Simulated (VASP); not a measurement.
Cu3Au (L1_2) relaxed at rising pressure, in one space group throughout; other phases were not tried. The pressures are those reached. Level of theory: PBEsol GGA, VASP's PBE PAW potentials (set 64) (plane waves; VASP).

```tsv
P (GPa)	V (Å³/atom)	k-mesh
0.13	12.839	8×8×8
5.04	12.492	8×8×8
10.04	12.187	8×8×8
20.06	11.692	9×9×9
30.10	11.294	9×9×9
```

A change of mesh leaves a small step in the series.

Task: Fit an equation of state and predict the volume at 45.08 GPa.

Result: Least squares on the third-order Birch-Murnaghan form, P = (3B0/2)(y⁷ − y⁵)[1 + (3/4)(B′ − 4)(y² − 1)] with y = (V0/V)^(1/3), gives V0 = 12.850 Å³/atom, B0 = 165 GPa and B′ = 5.4, and so 10.818 Å³/atom. The run gave 10.813 Å³/atom, -0.0 % from the fit.

Pressures at which the relaxation failed are left out.

The compound is Cu3Au in the L1_2 structure.
